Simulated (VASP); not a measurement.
VASP runs on NaSrCl₃ (a trial cell in the cubic-perovskite structure, space group Pm-3m) share one base input (PBE GGA, plane waves, VASP's PBE PAW potentials (set 64)) and change the settings named in each case.

**POSCAR**
```
NaSrCl3
5.4218160
  1.0000000000   0.0000000000   0.0000000000
  0.0000000000   1.0000000000   0.0000000000
  0.0000000000   0.0000000000   1.0000000000
Na Sr Cl
1 1 3
direct
  0.0000000000   0.0000000000   0.0000000000
  0.5000000000   0.5000000000   0.5000000000
  0.0000000000   0.5000000000   0.5000000000
  0.5000000000   0.5000000000   0.0000000000
  0.5000000000   0.0000000000   0.5000000000
```

**INCAR**
```
# general
SYSTEM  = NaSrCl3
PREC    = Accurate
ENCUT   = 400
LREAL   = .FALSE.
LASPH   = .TRUE.

# electronic loop
EDIFF   = 1E-6
NELM    = 100
ALGO    = Normal
LMAXMIX = 4

# smearing
ISMEAR  = 0
SIGMA   = 0.05

# functional
GGA     = PE

# ions
ISIF    = 2

# output
LWAVE   = .FALSE.
LCHARG  = .FALSE.
```

### KPOINTS
```
Automatic mesh
0
Gamma
4 4 4
0 0 0
```

POTCAR, in this order: Na_pv Sr_sv Cl (PBE.64 set). Program: vasp_std.

```tsv
change	E(σ→0) (eV/atom)	pressure (GPa)	gap on the mesh (eV)	electronic steps
base run	-3.6331	3.51	3.74	14
EDIFF = 1E-2	(withheld)	(withheld)	(withheld)	(withheld)
EDIFF = 1E-3	(withheld)	(withheld)	(withheld)	(withheld)
EDIFF = 1E-4	-3.6331	3.53	3.74	11
EDIFF = 1E-5	-3.6331	3.51	3.74	13
EDIFF = 1E-8	-3.6331	3.51	3.74	19
```

Task: Fill in the missing entries.

Result: 
- EDIFF = 1E-3, E(σ→0) (eV/atom): -3.6331
- EDIFF = 1E-3, pressure (GPa): 3.60
- EDIFF = 1E-3, gap on the mesh (eV): 3.74
- EDIFF = 1E-3, electronic steps: 10
- EDIFF = 1E-2, E(σ→0) (eV/atom): -3.6333
- EDIFF = 1E-2, pressure (GPa): 3.87
- EDIFF = 1E-2, gap on the mesh (eV): 3.77
- EDIFF = 1E-2, electronic steps: 9

The structure was generated: NaSrCl3 was put into the cubic-perovskite type (Pm-3m), which need not be its known phase. The cell was not relaxed at this level.
